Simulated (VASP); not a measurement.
# YP (zincblende type (invented)) (F-43m) in VASP: settings compared

YP (zincblende type (invented)) is run at these levels: PBEsol, r2SCAN; tasks: single point, relaxation of cell and atoms.

Everything below comes from runs of VASP 6.6.1. Logs are shortened: lines on timing, memory, paths and dates and some standing lists are left out, and cuts for length are marked.

**1. The cell of the first run**

The structure is cubic, space group F-43m (No. 216). Conventional cell: a = 6.224 Å, b = 6.224 Å, c = 6.224 Å, α = 90.00°, β = 90.00°, γ = 90.00°. Within 3.6 Å of Y (site symmetry -43m) lie 4 P at 2.70 Å. Within 3.6 Å of P (site symmetry -43m) lie 4 Y at 2.70 Å.

**2. Single point, PBEsol**

Contents of INCAR:

```
PREC = Accurate ; ENCUT = 520
EDIFF = 1E-6 ; ISMEAR = 0
SIGMA = 0.01 ; LREAL = False
LASPH = True ; NELM = 100
ALGO = Normal ; ISIF = 2
LWAVE = False ; LCHARG = False
GGA = PS ; NBANDS = 15
```

Contents of KPOINTS:

```
regular mesh
0
Gamma
  8 8 8
```

Contents of POSCAR:

```
YP
1.0
    0.0000000000      3.1119688653      3.1119688653
    3.1119688653      0.0000000000      3.1119688653
    3.1119688653      3.1119688653      0.0000000000
Y P
1 1
Direct
    0.0000000000      0.0000000000      0.0000000000
    0.7500000000      0.7500000000      0.7500000000
```

Potentials or basis: VASP PAW PBE potentials, release 64 (Y_sv, P).

On the command line:

```sh
$ cat potpaw_PBE.64/Y_sv/POTCAR potpaw_PBE.64/P/POTCAR > POTCAR
$ mpirun -np 1 vasp_std > vasp.out
```

OUTCAR:

```text
PREC = Accurate
   ENCUT = 520
   EDIFF = 1E-6
   ISMEAR = 0
   LREAL = False
   LASPH = True
   NELM = 100
   ISIF = 2
   GGA = PS

 ion  position               nearest neighbor table
   1  0.000  0.000  0.000-   2 2.70   2 2.70   2 2.70   2 2.70
   2  0.750  0.750  0.750-   1 2.70   1 2.70   1 2.70   1 2.70

  LATTYP: Found a face centered cubic cell.
 ALAT       =     6.2239377306

  Lattice vectors:

 A1 = (   0.0000000000,   3.1119688653,   3.1119688653)
 A2 = (   3.1119688653,   0.0000000000,   3.1119688653)
 A3 = (   3.1119688653,   3.1119688653,   0.0000000000)

Analysis of symmetry for initial positions (statically):
=====================================================================
 Subroutine PRICEL returns:
 Original cell was already a primitive cell.

 Routine SETGRP: Setting up the symmetry group for a
 face centered cubic supercell.

 Subroutine GETGRP returns: Found 24 space group operations
 (whereof 24 operations were pure point group operations)
 out of a pool of 48 trial point group operations.

The static configuration has the point symmetry T_d .

Analysis of symmetry for dynamics (positions and initial velocities):
=====================================================================
 Subroutine PRICEL returns:
 Original cell was already a primitive cell.

 Routine SETGRP: Setting up the symmetry group for a
 face centered cubic supercell.

 Subroutine GETGRP returns: Found 24 space group operations
 (whereof 24 operations were pure point group operations)
 out of a pool of 48 trial point group operations.

The dynamic configuration has the point symmetry T_d .

 Subroutine INISYM returns: Found 24 space group operations
 (whereof 24 operations are pure point group operations),
 and found     1 'primitive' translations

----------------------------------------------------------------------------------------

                                     Primitive cell

  volume of cell :      60.2748

  direct lattice vectors                    reciprocal lattice vectors
     0.000000000  3.111968865  3.111968865    -0.160669988  0.160669988  0.160669988
     3.111968865  0.000000000  3.111968865     0.160669988 -0.160669988  0.160669988
     3.111968865  3.111968865  0.000000000     0.160669988  0.160669988 -0.160669988

  length of vectors
     4.400988575  4.400988575  4.400988575     0.278288582  0.278288582  0.278288582

  position of ions in fractional coordinates (direct lattice)
     0.000000000  0.000000000  0.000000000
     0.750000000  0.750000000  0.750000000

  ion indices of the primitive-cell ions
   primitive index   ion index
                 1           1
                 2           2

----------------------------------------------------------------------------------------

 KPOINTS: regular mesh

Automatic generation of k-mesh.
 Grid dimensions read from file:
 generate k-points for:    8    8    8

 Generating k-lattice:

  Cartesian coordinates                     Fractional coordinates (reciprocal lattice)
    -0.020083748  0.020083748  0.020083748     0.125000000  0.000000000  0.000000000
     0.020083748 -0.020083748  0.020083748     0.000000000  0.125000000  0.000000000
     0.020083748  0.020083748 -0.020083748     0.000000000  0.000000000  0.125000000

  Length of vectors
     0.034786073  0.034786073  0.034786073

  Shift w.r.t. Gamma in fractional coordinates (k-lattice)
     0.000000000  0.000000000  0.000000000

 Subroutine IBZKPT returns following result:
 ===========================================

 Found     29 irreducible k-points:

 Following reciprocal coordinates:
            Coordinates               Weight
  0.000000  0.000000  0.000000      1.000000
  0.125000  0.000000  0.000000      8.000000
  0.250000  0.000000  0.000000      8.000000
  0.375000  0.000000  0.000000      8.000000
  0.500000  0.000000  0.000000      4.000000
  0.125000  0.125000  0.000000      6.000000
[... 16 lines left out ...]
  0.500000  0.250000  0.125000     48.000000
 -0.375000  0.250000  0.125000     24.000000
 [... further k-points ...]
   k-points           NKPTS =     29   k-points in BZ     NKDIM =     29   number of bands    NBANDS=     15
   number of dos      NEDOS =    301   number of ions     NIONS =      2
   total plane-waves  NPLWV =  46656
   dimension x,y,z NGX =    36 NGY =   36 NGZ =   36
   dimension x,y,z NGXF=    72 NGYF=   72 NGZF=   72
   ions per type =               1   1
   NGX,Y,Z   is equivalent  to a cutoff of  13.60, 13.60, 13.60 a.u.
   NGXF,Y,Z  is equivalent  to a cutoff of  27.20, 27.20, 27.20 a.u.
 SYSTEM =  unknown system
   PREC   = accura    normal or accurate (medium, high low for compatibility)
   ISTART =      0    job   : 0-new  1-cont  2-samecut
   ICHARG =      2    charge: 1-file 2-atom 10-const
   ISPIN  =      1    spin polarized calculation?
   LNONCOLLINEAR =      F non collinear calculations
   LSORBIT =      F    spin-orbit coupling
   LASPH  =      T    aspherical Exc in radial PAW
   ENCUT  =  520.0 eV  38.22 Ry    6.18 a.u.   8.18  8.18  8.18*2*pi/ulx,y,z
   NELM   =    100;   NELMIN=  2; NELMDL= -5     # of ELM steps
   EDIFF  = 0.1E-05   stopping-criterion for ELM
   LREAL  =      F    real-space projection
   EDIFFG = 0.1E-04   stopping-criterion for IOM
   NSW    =      0    number of steps for IOM
   IBRION =     -1    ionic relax: 0-MD 1-quasi-New 2-CG
   NFREE  =      0    steps in history (QN), initial steepest desc. (CG)
   ISIF   =      2    stress and relaxation
   ISYM   =      2    0-nonsym 1-usesym 2-fastsym
   POTIM  = 0.5000    time-step for ionic-motion
   TEBEG  =    0.0;   TEEND  =   0.0 temperature during run
   PSTRESS=    0.0 pullay stress
   NELECT =      16.0000    total number of electrons
   NUPDOWN=      -1.0000    fix difference up-down
   EMIN   =  10.00;   EMAX   =-10.00  energy-range for DOS
   EFERMI =   0.00;   METHOD = LEGACY
   ISMEAR =     0;   SIGMA  =   0.01  broadening in eV -4-tet -1-fermi 0-gaus
   EFERMI_NEDOS =   21; number of points for ismear=-14 and -15
   IALGO  =     38    algorithm
   IMIX   =      4    mixing-type and parameters
     AMIX     =   0.40;   BMIX     =  1.00
     AMIX_MAG =   1.60;   BMIX_MAG =  1.00
  volume/ion in A,a.u.               =      30.14       203.38
  Fermi-wavevector in a.u.,A,eV,Ry     =   1.052130  1.988238 15.061356  1.106978
  Thomas-Fermi vector in A             =   2.187201
   LORBIT       =      0    0 simple, 1 ext, 2 COOP (PROOUT), +10 PAW based schemes
   GGA     = PS    functional components
   LHFCALC =     F    Hartree Fock is set to
   AEXX    =    0.0000 exact exchange contribution
   IVDW    =     0    specifies the selected vdW correction
   LEPSILON=     F    determine dielectric tensor
   LRPA    =     F    only Hartree local field effects (RPA)
 non-spin polarized calculation
 Gauss-broadening in eV      SIGMA  =   0.01
  energy-cutoff  :      520.00
  volume of cell :       60.27
 maximum number of plane-waves:      1639
 NGX is ok and might be reduce to    36
   NGX = 17   NGY = 17   NGZ = 17

 number of electron      15.9999999 magnetization

 Free energy of the ion-electron system (eV)
  ---------------------------------------------------
  ext. energy  EPLUGINS =         0.00000000
  ---------------------------------------------------
  free energy    TOTEN  =       -14.65912364 eV

  energy without entropy =      -14.65912364  energy(sigma->0) =      -14.65912364

 E-fermi :   1.6912     XC(G=0):  -8.7864

 val. band max:        1.5254417931   @ k =   0.5000   0.5000   0.0000
 cond. band min:       3.0385229723   @ k =   0.5000   0.5000   0.0000
 fundamental gap:      1.5130811792
 Fermi energy:         1.6912211842

 k-point     1 :       0.0000    0.0000    0.0000
  band No.  band energies     occupation
      1     -39.8963      2.00000
      2     -19.9051      2.00000
      3     -19.9051      2.00000
      4     -19.9051      2.00000
      5      -7.1163      2.00000
      6       0.6438      2.00000
      7       0.6438      2.00000
      8       0.6438      2.00000
      9       4.4490      0.00000
     10       4.9048      0.00000
     11       4.9048      0.00000
     12       8.5409      0.00000
     13       8.5409      0.00000
     14       8.5409      0.00000
     15      10.7173      0.00000

 k-point     2 :       0.1250    0.0000    0.0000
  band No.  band energies     occupation
      1     -39.8956      2.00000
      2     -19.9212      2.00000
      3     -19.9072      2.00000
      4     -19.9072      2.00000
      5      -7.0176      2.00000
      6       0.3923      2.00000
      7       0.7030      2.00000
      8       0.7030      2.00000
      9       4.8051      0.00000
     10       4.8051      0.00000
     11       4.9848      0.00000
     12       8.1769      0.00000
     13       8.7234      0.00000
     14       8.7234      0.00000
     15       9.8213      0.00000

 k-point     3 :       0.2500    0.0000    0.0000
  band No.  band energies     occupation
      1     -39.8939      2.00000
      2     -19.9596      2.00000
      3     -19.9125      2.00000
      4     -19.9125      2.00000
      5      -6.7753      2.00000
      6      -0.0045      2.00000
      7       0.8320      2.00000
      8       0.8320      2.00000
      9       4.7456      0.00000
     10       4.7456      0.00000
     11       5.8425      0.00000
     12       7.4316      0.00000
     13       8.4314      0.00000
     14       8.4314      0.00000
     15       8.8255      0.00000
[... 343 lines left out ...]
 k-point    23 :       0.5000    0.2500    0.1250
  band No.  band energies     occupation
      1     -39.8911      2.00000
      2     -19.9928      2.00000
      3     -19.9418      2.00000
      4     -19.9247      2.00000
      5      -6.3931      2.00000
      6      -0.1176      2.00000
      7       0.7133      2.00000
      8       1.1449      2.00000
      9       4.0580      0.00000
     10       4.9101      0.00000
     11       5.5722      0.00000
     12       7.0229      0.00000
     13       7.8828      0.00000
     14       8.3090      0.00000
     15       9.9671      0.00000

 k-point    24 :      -0.3750    0.2500    0.1250
  band No.  band energies     occupation
      1     -39.8905      2.00000
      2     -20.0018      2.00000
      3     -19.9457      2.00000
      4     -19.9278      2.00000
      5      -6.3107      2.00000
      6       0.0064      2.00000
      7       0.5777      2.00000
      8       1.1921      2.00000
      9       3.9410      0.00000
     10       4.9024      0.00000
     11       5.4271      0.00000
     12       7.1408      0.00000
     13       7.3381      0.00000
     14       8.2877      0.00000
     15      10.9512      0.00000

 [... further k-points ...]
[... 5 lines left out ...]
  --------------------------------------------------------------------------------------
  -------------------------------------------------------------------------------------
  Total       -0.0041994     -0.0041994     -0.0041994      0.0000000     -0.0000000      0.0000000
  in kB       -0.1116255     -0.1116255     -0.1116255      0.0000000     -0.0000000      0.0000000
  external PRESSURE =      -0.1116255 kB  Pullay stress =       0.0000000 kB

 VOLUME and BASIS-vectors are now :
 -----------------------------------------------------------------------------
  energy-cutoff  :      520.00
  volume of cell :       60.27
      direct lattice vectors                 reciprocal lattice vectors
     0.000000000  3.111968865  3.111968865    -0.160669988  0.160669988  0.160669988
     3.111968865  0.000000000  3.111968865     0.160669988 -0.160669988  0.160669988
     3.111968865  3.111968865  0.000000000     0.160669988  0.160669988 -0.160669988

 POSITION                                       TOTAL-FORCE (eV/Angst)
 -----------------------------------------------------------------------------------
      0.00000      0.00000      0.00000         0.000000      0.000000      0.000000
      4.66795      4.66795      4.66795        -0.000000     -0.000000     -0.000000
 -----------------------------------------------------------------------------------
    total drift:                               -0.000000     -0.000000     -0.000000

  FREE ENERGIE OF THE ION-ELECTRON SYSTEM (eV)
  ---------------------------------------------------
  free  energy   TOTEN  =       -14.6591236396 eV

  energy  without entropy=      -14.6591236396  energy(sigma->0) =      -14.65912364
```

Run time: 42 s. Hardware: 1 thread of Intel Xeon Platinum 8259CL at 2.50GHz (Skylake/Cascade Lake), shared host; peak memory 0.22 GiB.

Results:

```
Free energy            : -14.6591 eV
Pressure               : 0.0 GPa
Band gap on the k mesh : 1.51 eV
```

Caveat: the PAW data sets were made with another functional, which shifts forces and pressure a little. A k mesh can miss the band edges.

**3. Single point, r2SCAN**

POSCAR is that of step 2.

Contents of INCAR.step1:

```
SYSTEM = YP
ALGO = Normal
EDIFF = 1E-4
ENCUT = 520
GGA = PE
ISMEAR = 0
LASPH = .True.
LCHARG = .False.
LREAL = .False.
LWAVE = .True.
NBANDS = 15
NELM = 80
PREC = Accurate
SIGMA = 0.01
```

Contents of INCAR.step2:

```
SYSTEM = YP
ALGO = Normal
EDIFF = 1E-7
ENCUT = 520
ISIF = 2
ISMEAR = 0
ISTART = 1
LASPH = .True.
LCHARG = .True.
LELF = .True.
LMIXTAU = .True.
LREAL = .False.
LVHAR = .True.
LWAVE = .False.
METAGGA = R2SCAN
NBANDS = 15
NELM = 80
PREC = Accurate
SIGMA = 0.01
```

Contents of KPOINTS:

```
k-points
0
Gamma
  8 8 8
  0 0 0
```

Potentials or basis: VASP PAW PBE potentials, release 64 (Y_sv, P).

On the command line:

```sh
$ cat potpaw_PBE.64/Y_sv/POTCAR potpaw_PBE.64/P/POTCAR > POTCAR
$ cp INCAR.step1 INCAR
$ mpirun -np 1 vasp_std > vasp.out
$ cp INCAR.step2 INCAR
$ mpirun -np 1 vasp_std > vasp.out
```

It took 3.5 min on 1 thread of Intel Xeon Platinum 8259CL at 2.50GHz (Skylake/Cascade Lake), shared host; peak memory 0.23 GiB.

It converged, with:

```
Free energy            : -31.8868 eV
Pressure               : 1.9 GPa
Band gap on the k mesh : 1.91 eV
```

Levels at points of the mesh, in eV from the valence-band top:
```tsv
k point	band 4	band 5	band 6	band 7	band 8	band 9	band 10	band 11	band 12	band 13
(0.00, 0.00, 0.00)	-22.15	-8.98	-0.87	-0.87	-0.87	3.60	3.88	3.88	7.55	7.55
(0.50, 0.00, 0.00)	-22.16	-8.30	-1.72	-0.53	-0.53	4.06	4.32	4.32	5.76	5.76
(0.50, 0.50, 0.00)	-22.19	-8.07	-2.07	0.00	0.00	1.91	4.04	5.07	5.07	5.20
```

Caveat: the PAW data sets were made with another functional, which shifts forces and pressure a little. A k mesh can miss the band edges.

(Part 1 of 2 ends here.)
